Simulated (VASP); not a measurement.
# AlN: GW quasiparticle gap, part 2 of 3

Aim: the quasiparticle gap of AlN, and what it costs to get it. The cell is of the zinc-blende type, one of the forms listed for this formula. The start is a computed cell from the Materials Project.

VASP 6.6.1, plane waves and PAW; the level of theory is named at each step.

So far, gap on the k-mesh (eV): step 3 (empty bands, k-mesh 4×4×4) 3.29.

## 4. G0W0, k-mesh 4×4×4

This step: G0W0 on PBE; plane waves and PAW (Al_GW, N_GW) (VASP 6.6.1).

One pass of GW corrects the levels to first order, with G and W from the starting orbitals.

The input, INCAR:

```
SYSTEM = AlN
PREC = Accurate
ENCUT = 450
ISMEAR = 0
SIGMA = 0.01
LREAL = .FALSE.
GGA = PE
NBANDS = 48
ALGO = EVGW0
NELMGW = 1
ENCUTGW = 100
NOMEGA = 48
PRECFOCK = Fast
NBANDSGW = 16
LWAVE = .FALSE.
LCHARG = .FALSE.
```

The input, POSCAR:

```
AlN
1.0
    0.0000000000      2.1839935596      2.1839935596
    2.1839935596      0.0000000000      2.1839935596
    2.1839935596      2.1839935596      0.0000000000
Al N
1 1
Direct
    0.0000000000      0.0000000000      0.0000000000
    0.7500000000      0.7500000000      0.7500000000
```

The input, KPOINTS:

```
Automatic mesh
0
Gamma
4 4 4
0 0 0
```

PAW data sets: Al_GW and N_GW (PBE family, release 64).

The run is started by

```bash
$ mpirun -np 8 vasp_std
```

Output:

```text
[banner, memory and clock lines left out]
running    8 mpi-ranks, on    1 nodes
 distrk:  each k-point on    8 cores,    1 groups
 distr:  one band on    1 cores,    8 groups

 POSCAR found type information on POSCAR AlN
 POSCAR found :  2 types and       2 ions
 [... a notice as in an earlier step ...]

|                                                                             |
|           W    W    AA    RRRRR   N    N  II  N    N   GGGG   !!!           |
|           W    W   A  A   R    R  NN   N  II  NN   N  G    G  !!!           |
|           W    W  A    A  R    R  N N  N  II  N N  N  G       !!!           |
|           W WW W  AAAAAA  RRRRR   N  N N  II  N  N N  G  GGG   !            |
|           WW  WW  A    A  R   R   N   NN  II  N   NN  G    G                |
|           W    W  A    A  R    R  N    N  II  N    N   GGGG   !!!           |
|                                                                             |
|     The default for ENCUTGWSOFT is different in this version of VASP.       |
|     please manually set ENCUTGWSOFT =100 in the INCAR file.                 |
|                                                                             |

 LDA part: xc-table for (Slater+PW92), standard interpolation
 found WAVECAR, reading the header
 POSCAR, INCAR and KPOINTS ok, starting setup
 FFT: planning ... GRIDC
 FFT: planning ... GRID_SOFT
 FFT: planning ... GRID
 reading WAVECAR
 the WAVECAR file was read successfully
 initial charge from wavefunction
 available memory per node:     42.80 GB, setting MAXMEM to     43824

 The Fermi energy was updated, please check that it is located mid-gap
 values below the HOMO (VB) or above the LUMO (CB) will cause erroneous energies
 E-fermi :   6.6261

 calculate exact exchange contribution
 the WAVEDER file was read successfully
energies w=
    0.000    0.000    0.928    0.000    1.852    0.000    2.768    0.000
    3.674    0.000    4.567    0.000    5.446    0.000    6.309    0.000
    7.156    0.000    7.987    0.000    8.803    0.000    9.606    0.000
   10.398    0.000   11.180    0.000   11.955    0.000   12.726    0.000
   13.495    0.000   14.266    0.000   15.042    0.000   15.827    0.000
   16.624    0.000   17.438    0.000   18.273    0.000   19.136    0.000
   20.032    0.000   20.967    0.000   21.950    0.000   22.991    0.000
   24.099    0.000   25.289    0.000   26.576    0.000   27.979    0.000
   29.523    0.000   31.237    0.000   33.162    0.000   35.347    0.000
   37.857    0.000   40.783    0.000   44.247    0.000   48.423    0.000
   53.564    0.000   60.059    0.000   68.524    0.000   80.015    0.000
   96.482    0.000  121.993    0.000  166.659    0.000  264.533    0.000
 responsefunction array rank=      64
 LDA part: xc-table for (Slater+PW92), standard interpolation

 min. memory requirement per mpi rank     51.9 MB, per node    415.0 MB

 allocating   6 responsefunctions rank=    64
 shmem allocating  48 responsefunctions rank=    64
 response function shared by NCSHMEM nodes    1
 Doing            6  frequencies on each core in blocks of           48
NQ=   1    0.0000    0.0000    0.0000,
|.........|.........|.........|.........|.........|.........|.........|.........
 performed         34000 updates of chi_q(r,r)
 total number of BLAS operations          0.97 Gflops
NQ=   2    0.2500    0.0000    0.0000,
|.........|.........|.........|.........|.........|.........|.........|.........
 performed        111000 updates of chi_q(r,r)
 total number of BLAS operations          2.29 Gflops
NQ=   3    0.5000    0.0000    0.0000,
|.........|.........|.........|.........|.........|.........|.........|.........
 performed        176000 updates of chi_q(r,r)
 total number of BLAS operations          3.13 Gflops
NQ=   4    0.2500    0.2500    0.0000,
|.........|.........|.........|.........|.........|.........|.........|.........
 performed        253000 updates of chi_q(r,r)
 total number of BLAS operations          4.81 Gflops
NQ=   5    0.5000    0.2500    0.0000,
|.........|.........|.........|.........|.........|.........|.........|.........
 performed        364000 updates of chi_q(r,r)
 total number of BLAS operations          6.70 Gflops
NQ=   6   -0.2500    0.2500    0.0000,
|.........|.........|.........|.........|.........|.........|.........|.........
 performed        463000 updates of chi_q(r,r)
 total number of BLAS operations          8.61 Gflops
NQ=   7    0.5000    0.5000    0.0000,
|.........|.........|.........|.........|.........|.........|.........|.........
 performed        519000 updates of chi_q(r,r)
 total number of BLAS operations          9.33 Gflops
NQ=   8   -0.2500    0.5000    0.2500,
|.........|.........|.........|.........|.........|.........|.........|.........
 performed        593000 updates of chi_q(r,r)
 total number of BLAS operations         10.49 Gflops
 resolving degeneracies of screened two electron integrals

 calculate QP shifts <psi_nk| G(iteration)W_0 |psi_nk>: iteration 1
 entering main loop
```

Wall time 22 s (8 MPI ranks of AMD EPYC 7571, shared host); peak memory 0.76 GiB.

Parts of OUTCAR (step 4):

```text
The static configuration has the point symmetry T_d .

 Found      8 irreducible k-points:

   k-points           NKPTS =      8   k-points in BZ     NKDIM =     64   number of bands    NBANDS=     48

   NELECT =       8.0000    total number of electrons

 E-fermi :   6.6261

 QP shifts <psi_nk| G(iteration)W_0 |psi_nk>: iteration 1
 for sc-GW calculations column KS-energies equals QP-energies in previous step
 and V_xc(KS)=  KS-energies - (<T + V_ion + V_H > + <T+V_H+V_ion>^1  + <V_x>^1)
 k-point   1 :       0.0000    0.0000    0.0000
  band No.  KS-energies  QP-energies   sigma(KS)   V_xc(KS)     V^pw_x(r,r')   Z            occupation Imag(sigma)
      1     -10.0154     -11.3071     -16.6041     -14.7867     -24.7606       0.7107       2.0000       1.3069
      2       4.9809       4.3737     -17.5380     -16.7580     -20.9026       0.7785       2.0000       0.1088
      3       4.9809       4.3737     -17.5380     -16.7580     -20.9026       0.7785       2.0000       0.1088
      4       4.9809       4.3737     -17.5380     -16.7580     -20.9026       0.7785       2.0000       0.1088
      5       9.1564       9.9994     -11.4513     -12.5015      -7.6621       0.8027       0.0000      -0.0999
      6      17.5052      18.5614      -8.9450     -10.2705      -4.0131       0.7968       0.0000      -0.1629
      7      17.5052      18.5614      -8.9450     -10.2705      -4.0131       0.7968       0.0000      -0.1629
      8      17.5052      18.5614      -8.9450     -10.2705      -4.0131       0.7968       0.0000      -0.1629
    ...

 k-point   2 :       0.2500    0.0000    0.0000
  band No.  KS-energies  QP-energies   sigma(KS)   V_xc(KS)     V^pw_x(r,r')   Z            occupation Imag(sigma)
      1      -9.1639     -10.4242     -17.0211     -15.2692     -25.0363       0.7194       2.0000       1.1865
      2       1.7087       0.7511     -15.5597     -14.2923     -19.2616       0.7555       2.0000       0.1601
      3       4.7233       4.0785     -17.3936     -16.5633     -20.7883       0.7766       2.0000       0.1111
      4       4.7233       4.0785     -17.3936     -16.5633     -20.7883       0.7766       2.0000       0.1111
      5      11.4195      12.4157     -11.6691     -12.9262      -7.6014       0.7924       0.0000      -0.1134
      6      15.9276      17.0204     -10.2572     -11.6541      -5.3639       0.7823       0.0000      -0.1783
      7      17.2748      18.2484      -8.8826     -10.1040      -3.8961       0.7972       0.0000      -0.1894
      8      17.2748      18.2484      -8.8826     -10.1040      -3.8961       0.7972       0.0000      -0.1894
    ...

 k-point   3 :       0.5000    0.0000    0.0000
  band No.  KS-energies  QP-energies   sigma(KS)   V_xc(KS)     V^pw_x(r,r')   Z            occupation Imag(sigma)
      1      -7.9629      -9.1557     -17.9583     -16.3042     -25.8395       0.7211       2.0000       1.0204
      2      -0.8945      -2.0526     -14.1457     -12.5698     -18.4465       0.7349       2.0000       0.2913
      3       4.4963       3.8199     -17.3013     -16.4273     -20.7440       0.7739       2.0000       0.1133
      4       4.4963       3.8199     -17.3013     -16.4273     -20.7440       0.7739       2.0000       0.1133
      5      12.3355      13.2452      -9.9859     -11.1123      -5.6792       0.8077       0.0000      -0.1131
      6      14.8321      15.9431     -11.6688     -13.1438      -6.6005       0.7532       0.0000      -0.2066
      7      16.0961      16.9732      -8.6639      -9.7607      -3.8699       0.7997       0.0000      -0.1609
      8      16.0961      16.9732      -8.6639      -9.7607      -3.8699       0.7997       0.0000      -0.1609
    ...

[... 7 parts as in an earlier step ...]

[... 5 further parts left out ...]
```

This step gave:

```yaml
quasiparticle_gap_on_the_mesh: 4.394 eV
smallest_direct_quasiparticle_gap_on_the_mesh: 5.626 eV
gap_of_the_starting_orbitals_on_the_mesh: 3.290 eV
```

GW takes the gap from 3.290 to 4.394 eV. The value holds for 48 bands, ENCUTGW = 100 eV and this mesh, and isn't shown to be converged in them.

## 5. Ground state, k-mesh 6×6×6

This step: PBE; plane waves and PAW (Al_GW, N_GW) (VASP 6.6.1).

Many-body steps start from the orbitals of a self-consistent run, here PBE. A small SIGMA keeps every occupation at zero or full.

The input, INCAR:

```
SYSTEM = AlN
PREC = Accurate
ENCUT = 450
EDIFF = 1E-08
NELM = 100
ISMEAR = 0
SIGMA = 0.01
LREAL = .FALSE.
ALGO = Normal
GGA = PE
NBANDS = 10
LORBIT = 11
LWAVE = .TRUE.
LCHARG = .FALSE.
KPAR = 8
```

POSCAR is that of step 4.

The input, KPOINTS:

```
Automatic mesh
0
Gamma
6 6 6
0 0 0
```

The run is started by

```bash
$ mpirun -np 8 vasp_std
```

Output:

```text
[banner, memory and clock lines left out]
running    8 mpi-ranks, on    1 nodes
[...]
[... a notice as in an earlier step ...]

 LDA part: xc-table for (Slater+PW92), standard interpolation
 POSCAR, INCAR and KPOINTS ok, starting setup
[...]
entering main loop
       N       E                     dE             d eps       ncg     rms          rms(c)
DAV:   1     0.158419341919E+02    0.15842E+02   -0.44004E+03   320   0.666E+02
DAV:   2    -0.160992802395E+02   -0.31941E+02   -0.30404E+02   378   0.172E+02
DAV:   3    -0.172164421988E+02   -0.11172E+01   -0.11146E+01   422   0.281E+01
DAV:   4    -0.172229010082E+02   -0.64588E-02   -0.64581E-02   402   0.252E+00
[...]
DAV:  11    -0.148611249242E+02    0.14528E-05   -0.50905E-06   416   0.234E-02    0.304E-03
DAV:  12    -0.148611251094E+02   -0.18524E-06   -0.39303E-07   362   0.524E-03    0.361E-04
DAV:  13    -0.148611251083E+02    0.11397E-08   -0.21935E-08   344   0.101E-03
   1 F= -.14861125E+02 E0= -.14861125E+02  d E =-.121795E-18
 writing wavefunctions
```

Elapsed: 6 s, on 8 MPI ranks; peak memory 0.9 GiB.

From OUTCAR (step 5):

```text
  Total        0.3169270      0.3169270      0.3169270      0.0000000      0.0000000      0.0000000
  in kB       24.3716936     24.3716936     24.3716936      0.0000000      0.0000000      0.0000000
  external PRESSURE =      24.3716936 kB  Pullay stress =       0.0000000 kB

  FREE ENERGIE OF THE ION-ELECTRON SYSTEM (eV)
  ---------------------------------------------------
  free  energy   TOTEN  =       -14.8611251083 eV

  energy  without entropy=      -14.8611251083  energy(sigma->0) =      -14.86112511

[... 2 parts as in an earlier step ...]

[... 2 further parts left out ...]
[key lines of the parts left out:]
E-fermi :   5.0109
```

The cell has a gap of 3.31 eV on this mesh and a pressure of +2.4 GPa, which holds the misfit of the given cell and coordinates with this functional, and any error of cutoff, mesh and data sets.

## 6. Empty bands, k-mesh 6×6×6

The empty bands are made again, for the run that follows.

The input, INCAR:

```
SYSTEM = AlN
PREC = Accurate
ENCUT = 450
ISMEAR = 0
SIGMA = 0.01
LREAL = .FALSE.
GGA = PE
NBANDS = 48
ALGO = Exact
NELM = 1
LWAVE = .TRUE.
LCHARG = .FALSE.
LOPTICS = .TRUE.
NEDOS = 1000
CSHIFT = 0.1
```

POSCAR is that of step 5.

KPOINTS is that of step 5.

The run is started by

```bash
$ mpirun -np 8 vasp_std
```

Output:

```text
[... set-up lines as in an earlier step ...]
 entering main loop
       N       E                     dE             d eps       ncg     rms          rms(c)
DIA:   1    -0.148611251128E+02   -0.14861E+02    0.00000E+00     0   0.000E+00
   1 F= -.14861125E+02 E0= -.14861125E+02  d E =-.714080E-69
 writing wavefunctions
 optical routines
 imaginary and real dielectric function
 recalculating local potential from charge density
 direction            1
 direction            2
 direction            3
```

Elapsed: 9.8 s, on 8 MPI ranks; peak memory 0.71 GiB.

From OUTCAR (step 6):

```text
  Total        0.3167672      0.3167672      0.3167672      0.0000000     -0.0000000      0.0000000
  in kB       24.3594101     24.3594101     24.3594101      0.0000000     -0.0000000      0.0000000
  external PRESSURE =      24.3594101 kB  Pullay stress =       0.0000000 kB

  FREE ENERGIE OF THE ION-ELECTRON SYSTEM (eV)
  ---------------------------------------------------
  free  energy   TOTEN  =       -14.8611251128 eV

  energy  without entropy=      -14.8611251128  energy(sigma->0) =      -14.86112511

[... 2 parts as in an earlier step ...]

[... 2 further parts left out ...]
[key lines of the parts left out:]
E-fermi :   5.0749
```

## 7. G0W0, k-mesh 6×6×6

This step: G0W0 on PBE; plane waves and PAW (Al_GW, N_GW) (VASP 6.6.1).

The mesh goes to 6×6×6.

The input, INCAR:

```
SYSTEM = AlN
PREC = Accurate
ENCUT = 450
ISMEAR = 0
SIGMA = 0.01
LREAL = .FALSE.
GGA = PE
NBANDS = 48
ALGO = EVGW0
NELMGW = 1
ENCUTGW = 100
NOMEGA = 48
PRECFOCK = Fast
NBANDSGW = 16
LWAVE = .FALSE.
LCHARG = .FALSE.
```

POSCAR is that of step 6.

KPOINTS is that of step 6.

The run is started by

```bash
$ mpirun -np 8 vasp_std
```

Output:

```text
[banner, memory and clock lines left out]
running    8 mpi-ranks, on    1 nodes
[...]
[... a notice as in an earlier step ...]

 [... a notice as in an earlier step ...]

 LDA part: xc-table for (Slater+PW92), standard interpolation
 found WAVECAR, reading the header
 POSCAR, INCAR and KPOINTS ok, starting setup
[...]
reading WAVECAR
 the WAVECAR file was read successfully
 initial charge from wavefunction
 available memory per node:     42.69 GB, setting MAXMEM to     43718

 The Fermi energy was updated, please check that it is located mid-gap
 values below the HOMO (VB) or above the LUMO (CB) will cause erroneous energies
 E-fermi :   6.6098

 calculate exact exchange contribution
 the WAVEDER file was read successfully
energies w=
    0.000    0.000    0.728    0.000    1.453    0.000    2.172    0.000
    2.882    0.000    3.583    0.000    4.272    0.000    4.949    0.000
    5.614    0.000    6.266    0.000    6.906    0.000    7.536    0.000
[...]
total number of BLAS operations         50.38 Gflops
NQ=  12   -0.3333    0.3333    0.0000,
|.........|.........|.........|.........|.........|.........|.........|.........
 performed       3012000 updates of chi_q(r,r)
 total number of BLAS operations         55.26 Gflops
NQ=  13    0.5000    0.5000    0.0000,
|.........|.........|.........|.........|.........|.........|.........|.........
 performed       3158000 updates of chi_q(r,r)
 total number of BLAS operations         57.14 Gflops
NQ=  14    0.5000    0.3333    0.1667,
|.........|.........|.........|.........|.........|.........|.........|.........
 performed       3541000 updates of chi_q(r,r)
 total number of BLAS operations         64.20 Gflops
NQ=  15   -0.3333    0.3333    0.1667,
|.........|.........|.........|.........|.........|.........|.........|.........
 performed       3899000 updates of chi_q(r,r)
 total number of BLAS operations         70.27 Gflops
NQ=  16   -0.3333    0.5000    0.1667,
|.........|.........|.........|.........|.........|.........|.........|.........
 performed       4188000 updates of chi_q(r,r)
 total number of BLAS operations         75.17 Gflops
 resolving degeneracies of screened two electron integrals

 calculate QP shifts <psi_nk| G(iteration)W_0 |psi_nk>: iteration 1
 entering main loop
```

Wall time 2 min (8 MPI ranks); peak memory 1 GiB; 13 min of CPU time.

From OUTCAR (step 7):

```text
 QP shifts <psi_nk| G(iteration)W_0 |psi_nk>: iteration 1
 for sc-GW calculations column KS-energies equals QP-energies in previous step
 and V_xc(KS)=  KS-energies - (<T + V_ion + V_H > + <T+V_H+V_ion>^1  + <V_x>^1)
 k-point   1 :       0.0000    0.0000    0.0000
  band No.  KS-energies  QP-energies   sigma(KS)   V_xc(KS)     V^pw_x(r,r')   Z            occupation Imag(sigma)
      1     -10.0369     -11.3605     -16.6136     -14.7944     -24.7739       0.7276       2.0000       1.2667
      2       4.9525       4.3359     -17.5509     -16.7599     -20.7766       0.7795       2.0000       0.0768
      3       4.9525       4.3359     -17.5509     -16.7599     -20.7766       0.7795       2.0000       0.0768
      4       4.9525       4.3359     -17.5509     -16.7599     -20.7766       0.7795       2.0000       0.0768
      5       9.1393       9.9867     -11.4600     -12.5058      -7.8648       0.8103       0.0000      -0.0714
      6      17.5014      18.5863      -8.9224     -10.2759      -4.0489       0.8016       0.0000      -0.1324
      7      17.5014      18.5863      -8.9224     -10.2759      -4.0489       0.8016       0.0000      -0.1324
      8      17.5014      18.5863      -8.9224     -10.2759      -4.0489       0.8016       0.0000      -0.1324
    ...

[... 1 part as in an earlier step ...]

[... 2 further parts left out ...]
[key lines of the parts left out:]
E-fermi :   6.6098
```

The gap is now 4.451 eV, +57 meV against the GW run before.

## 8. Ground state, k-mesh 8×8×8

This step: PBE; plane waves and PAW (Al_GW, N_GW) (VASP 6.6.1).

The orbitals come from a self-consistent PBE run. A small SIGMA keeps every occupation at zero or full.

The input, INCAR:

```
SYSTEM = AlN
PREC = Accurate
ENCUT = 450
EDIFF = 1E-08
NELM = 100
ISMEAR = 0
SIGMA = 0.01
LREAL = .FALSE.
ALGO = Normal
GGA = PE
NBANDS = 10
LORBIT = 11
LWAVE = .TRUE.
LCHARG = .FALSE.
KPAR = 8
```

POSCAR is that of step 7.

The input, KPOINTS:

```
Automatic mesh
0
Gamma
8 8 8
0 0 0
```

The run is started by

```bash
$ mpirun -np 8 vasp_std
```

Output:

```text
[... set-up lines as in an earlier step ...]
 entering main loop
       N       E                     dE             d eps       ncg     rms          rms(c)
DAV:   1     0.162999490236E+02    0.16300E+02   -0.45528E+03   580   0.663E+02
DAV:   2    -0.162946120294E+02   -0.32595E+02   -0.31262E+02   710   0.176E+02
DAV:   3    -0.172177497891E+02   -0.92314E+00   -0.92187E+00   702   0.259E+01
DAV:   4    -0.172229028191E+02   -0.51530E-02   -0.51520E-02   710   0.237E+00
[...]
DAV:  11    -0.148626212061E+02    0.12958E-05   -0.40994E-06   750   0.209E-02    0.290E-03
DAV:  12    -0.148626214073E+02   -0.20122E-06   -0.41152E-07   654   0.539E-03    0.500E-04
DAV:  13    -0.148626214013E+02    0.60475E-08   -0.80068E-09   520   0.619E-04
   1 F= -.14862621E+02 E0= -.14862621E+02  d E =-.346840E-19
 writing wavefunctions
```

Wall time 6.6 s (8 MPI ranks); peak memory 0.91 GiB.

From OUTCAR (step 8):

```text
  Total        0.3159416      0.3159416      0.3159416     -0.0000000      0.0000000      0.0000000
  in kB       24.2959172     24.2959172     24.2959172     -0.0000000      0.0000000      0.0000000
  external PRESSURE =      24.2959172 kB  Pullay stress =       0.0000000 kB

  FREE ENERGIE OF THE ION-ELECTRON SYSTEM (eV)
  ---------------------------------------------------
  free  energy   TOTEN  =       -14.8626214013 eV

  energy  without entropy=      -14.8626214013  energy(sigma->0) =      -14.86262140

[... 2 parts as in an earlier step ...]

[... 2 further parts left out ...]
[key lines of the parts left out:]
E-fermi :   5.0091
```

The cell has a gap of 3.32 eV on this mesh and a pressure of +2.4 GPa, which holds the misfit of the given cell and coordinates with this functional, and any error of cutoff, mesh and data sets.

(Continued in part 3 of 3.)

[Lines on the potential files, build, host, timing and source positions are cut from VASP's logs without a mark.]

[Logs are printed without paths, hosts, clocks, repeated set-up lines and the standing remarks that a program may print on its own settings, such as how far it seeks lower states.]

[Hosts, paths, dates, database ids (printed as entryN), source tags and the programs' standing remarks are cut or masked in the printed files.]

[Pressures printed for these runs are not shown converged in the cutoff: they can be off by several GPa and have the wrong sign.]

[In band tables of VASP the shares of atoms and orbitals are scaled to a sum of 1 inside the atoms' spheres.]
